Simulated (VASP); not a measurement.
Calculation: PBEsol GGA, VASP's PBE PAW potentials (set 64) (plane waves; VASP).

The input files of a VASP run:

File POSCAR:
```
Sb
1
    5.1931405017     0.0000000000     0.0000000000
   -2.5965702508     4.4973916217     0.0000000000
    0.0000000000    -0.0000000000     6.3453956964
Sb
4
Direct
  0.3333330000   0.6666670000   0.0230365834
  0.6666670000   0.3333330000   0.5230365834
  0.6666670000   0.3333330000   0.9769634166
  0.3333330000   0.6666670000   0.4769634166
```

INCAR:
```
SYSTEM=Sb
PREC=Accurate; ENCUT=400; LREAL=.False.
LASPH=.True.; ICHARG=11
EDIFF=1E-7; NELM=100; ALGO=Normal
LMAXMIX=4
ISMEAR=0; SIGMA=0.05
GGA=PS
LWAVE=.False.; LCHARG=.False.; LORBIT=11
```

**KPOINTS**
```
k-points along high-symmetry lines
10
Line-mode
Reciprocal
  0.000000   0.000000   0.000000 ! GAMMA
  0.500000   0.000000   0.000000 ! M

  0.500000   0.000000   0.000000 ! M
  0.333333   0.333333   0.000000 ! K

  0.333333   0.333333   0.000000 ! K
  0.000000   0.000000   0.000000 ! GAMMA

  0.000000   0.000000   0.000000 ! GAMMA
  0.000000   0.000000   0.500000 ! A

  0.000000   0.000000   0.500000 ! A
  0.500000   0.000000   0.500000 ! L

  0.500000   0.000000   0.500000 ! L
  0.333333   0.333333   0.500000 ! H

  0.333333   0.333333   0.500000 ! H
  0.000000   0.000000   0.500000 ! A

  0.500000   0.000000   0.500000 ! L
  0.500000   0.000000   0.000000 ! M

  0.333333   0.333333   0.500000 ! H
  0.333333   0.333333   0.000000 ! K
```

POTCAR, in this order: Sb (PBE.64 set). Program: vasp_std. Read from the step before: CHGCAR.

What VASP printed:

File OSZICAR:
```
       N       E                     dE             d eps       ncg     rms          rms(c)
DAV:   1     0.806900882821E+02    0.80690E+02   -0.58316E+03  2520   0.893E+02
DAV:   2    -0.106062959222E+02   -0.91296E+02   -0.88918E+02  3280   0.157E+02
DAV:   3    -0.168408886375E+02   -0.62346E+01   -0.61620E+01  3322   0.445E+01
DAV:   4    -0.169448916548E+02   -0.10400E+00   -0.10206E+00  2968   0.657E+00
DAV:   5    -0.169475272300E+02   -0.26356E-02   -0.26353E-02  3796   0.114E+00
DAV:   6    -0.169475625811E+02   -0.35351E-04   -0.35351E-04  3096   0.999E-02
DAV:   7    -0.169475638044E+02   -0.12233E-05   -0.12232E-05  3890   0.158E-02
DAV:   8    -0.169475638346E+02   -0.30157E-07   -0.30466E-07  2558   0.155E-03
   1 F= -.16947564E+02 E0= -.16945402E+02  d E =-.432430E-02
```

**OUTCAR**
```
 val. band max:        5.0217894803   @ k =   0.4444   0.1111   0.0000

 cond. band min:       5.0348112350   @ k =   0.3519   0.2963   0.5000



 k-point     1 :       0.0000    0.0000    0.0000
  band No.  band energies     occupation
      1      -7.1307      2.00000
      2      -4.7725      2.00000
      3      -3.1109      2.00000
      4       0.0506      2.00000
      5       0.1845      2.00000
      6       1.3898      2.00000
      7       1.3898      2.00000
      8       3.1266      2.00000
      9       3.2593      2.00000
     10       3.2594      2.00000
     11       4.9137      1.99900
     12       4.9137      1.99899
     13       7.1697      0.00000
     14       7.1698      0.00000

 k-point     2 :       0.0556    0.0000    0.0000
  band No.  band energies     occupation
      1      -7.1132      2.00000
      2      -4.7542      2.00000
      3      -3.1616      2.00000
      4      -0.0443      2.00000
      5       0.1533      2.00000
      6       1.3605      2.00000
      7       1.4805      2.00000
      8       3.0820      2.00000
      9       3.2324      2.00000
     10       3.3490      2.00000
     11       4.9123      1.99913
     12       4.9788      1.85237
     13       7.1701      0.00000
     14       7.2346      0.00000

 k-point     3 :       0.1111    0.0000    0.0000
  band No.  band energies     occupation
      1      -7.0609      2.00000
      2      -4.6995      2.00000
      3      -3.3075      2.00000
      4      -0.2967      2.00000
      5       0.0966      2.00000
      6       1.2805      2.00000
      7       1.7016      2.00000
      8       2.9569      2.00000
      9       3.1581      2.00000
     10       3.5793      2.00000
     11       4.9218      1.99780
     12       5.1649      0.00014
     13       7.1835      0.00000
     14       7.4216      0.00000

 k-point     4 :       0.1667    0.0000    0.0000
  band No.  band energies     occupation
      1      -6.9749      2.00000
...
```

This crystal is a metal: band 12 is filled at Γ and empties along the path. The "val. band max" and "cond. band min" printed are only the levels just below and above the Fermi level on this path, not the edges of a gap.

The density is held fixed in this step, so its total energy and stress have no physical meaning. Unless said otherwise, spin-orbit coupling is left out, though it shifts the bands of the heavy elements here.

The structure was generated: Sb was put into the lonsdaleite type (P6_3/mmc), which need not be its known phase. It was relaxed first, which changed the volume by +9 % and nearly flattened the puckered layers, so the atoms are no longer tetrahedrally bonded as in lonsdaleite.
